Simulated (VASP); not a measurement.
These are optB86b-vdW, VASP's PBE PAW potentials (set 64) (plane waves; VASP 6.6.1) values and carry that method's errors.

Input for VASP

POSCAR:
```
NbN
3.1746390
  0.0000000000   0.7071067214   0.7071067214
  0.7071067214   0.0000000000   0.7071067214
  0.7071067214   0.7071067214   0.0000000000
Nb N
1 1
Cartesian
  0.0000000000   0.0000000000   0.0000000000
  0.7071067214   0.7071067214   0.7071067214
```

File KPOINTS:
```
K-points
0
gamma
 14 14 14
```

### INCAR
```
SYSTEM=NbN
PREC=Accurate; ENCUT=520; LREAL=F
LASPH=T
EDIFF=1E-7; NELM=100; ALGO=Normal
LMAXMIX=4
ISMEAR=1; SIGMA=0.1
GGA=MK; LUSE_VDW=T; AGGAC=0.0
PARAM1=0.1234; PARAM2=1.0
ISIF=2
LWAVE=F; LCHARG=F
```

POTCAR, in this order: Nb_sv N (PBE.64 set). Program: vasp_std.

Output of the run:

### OSZICAR
```
       N       E                     dE             d eps       ncg     rms          rms(c)
DAV:   1     0.173272059233E+03    0.17327E+03   -0.10452E+04  2712   0.145E+03
DAV:   2    -0.989902187316E+01   -0.18317E+03   -0.17710E+03  3234   0.495E+02
DAV:   3    -0.196399262001E+02   -0.97409E+01   -0.94542E+01  3735   0.981E+01
DAV:   4    -0.202486917121E+02   -0.60877E+00   -0.60684E+00  4252   0.244E+01
DAV:   5    -0.202655915266E+02   -0.16900E-01   -0.16883E-01  3844   0.329E+00    0.122E+01
DAV:   6    -0.169897541983E+02    0.32758E+01   -0.16815E+01  4319   0.379E+01    0.468E+00
DAV:   7    -0.167882218353E+02    0.20153E+00   -0.10884E+00  4090   0.112E+01    0.254E+00
DAV:   8    -0.167709519131E+02    0.17270E-01   -0.21202E-01  3759   0.509E+00    0.833E-01
DAV:   9    -0.167670528862E+02    0.38990E-02   -0.36276E-02  3834   0.216E+00    0.459E-01
DAV:  10    -0.167670215384E+02    0.31348E-04   -0.20131E-03  3932   0.577E-01    0.153E-01
DAV:  11    -0.167669135999E+02    0.10794E-03   -0.89948E-04  3831   0.308E-01    0.483E-02
DAV:  12    -0.167669092560E+02    0.43439E-05   -0.69199E-05  3487   0.906E-02    0.704E-03
DAV:  13    -0.167669088882E+02    0.36781E-06   -0.50738E-06  4303   0.269E-02    0.462E-03
DAV:  14    -0.167669090525E+02   -0.16430E-06   -0.26250E-07  2511   0.710E-03    0.162E-03
DAV:  15    -0.167669091302E+02   -0.77662E-07   -0.38995E-08  1762   0.309E-03
   1 F= -.16766909E+02 E0= -.16766731E+02  d E =-.533530E-03
```

**OUTCAR**
```
------------------------ aborting loop because EDIFF is reached ----------------------------------------
  FORCE on cell =-STRESS in cart. coord.  units (eV):
  Direction    XX          YY          ZZ          XY          YZ          ZX
  --------------------------------------------------------------------------------------
  Total       -2.3046354     -2.3046354     -2.3046354      0.0000000      0.0000000      0.0000000
  in kB     -163.2092890   -163.2092890   -163.2092890      0.0000000      0.0000000      0.0000000
  external PRESSURE =    -163.2092890 kB  Pullay stress =       0.0000000 kB
  volume of cell :       22.62
      direct lattice vectors                 reciprocal lattice vectors
     0.000000000  2.244808575  2.244808575    -0.222736141  0.222736141  0.222736141
     2.244808575  0.000000000  2.244808575     0.222736141 -0.222736141  0.222736141
     2.244808575  2.244808575  0.000000000     0.222736141  0.222736141 -0.222736141
  FREE ENERGIE OF THE ION-ELECTRON SYSTEM (eV)
  ---------------------------------------------------
  free  energy   TOTEN  =       -16.7669091302 eV

  energy  without entropy=      -16.7663756000  energy(sigma->0) =      -16.76673129
```
(Selected blocks of OUTCAR.)

**OUTCAR**
```
 val. band max:       12.8430641817   @ k =  -0.2857   0.3571   0.1429

 cond. band min:      12.8848438132   @ k =   0.2143   0.1429   0.0000


 Fermi energy:        12.8443334844

 k-point     1 :       0.0000    0.0000    0.0000
  band No.  band energies     occupation
      1     -43.5255      2.00000
      2     -19.2573      2.00000
      3     -19.2573      2.00000
      4     -19.2573      2.00000
      5      -4.2467      2.00000
      6       9.7466      2.00000
      7       9.7466      2.00000
      8       9.7466      2.00000
      9      11.0320      2.00000
     10      11.0320      2.00000
     11      11.0320      2.00000
     12      12.7544      2.02253
     13      12.7544      2.02252

 k-point     2 :       0.0714    0.0000    0.0000
  band No.  band energies     occupation
      1     -43.5205      2.00000
      2     -19.3013      2.00000
      3     -19.2611      2.00000
      4     -19.2611      2.00000
      5      -4.1491      2.00000
      6       9.1813      2.00000
      7       9.3244      2.00000
      8       9.3244      2.00000
      9      11.2045      2.00000
     10      11.2045      2.00000
     11      11.3226      2.00000
     12      13.2291     -0.00000
     13      13.2291     -0.00000

 k-point     3 :       0.1429    0.0000    0.0000
  band No.  band energies     occupation
      1     -43.5066      2.00000
      2     -19.4229      2.00000
      3     -19.2718      2.00000
      4     -19.2718      2.00000
      5      -3.8719      2.00000
      6       8.1206      2.00000
      7       8.5440      2.00000
      8       8.5440      2.00000
      9      11.5796      2.00000
     10      11.5796      2.00000
     11      11.7315      2.00000
     12      14.2899     -0.00000
     13      14.2899     -0.00000

 k-point     4 :       0.2143    0.0000    0.0000
  band No.  band energies     occupation
      1     -43.4864      2.00000
      2     -19.5941      2.00000
      3     -19.2872      2.00000
...
```

The compound is NbN in the rock salt structure, the cubic δ form, which competes with hexagonal ones. This cell is one point of a volume scan, at 1.06 of the reference volume. VASP warned that the highest band is occupied, so more bands are needed.
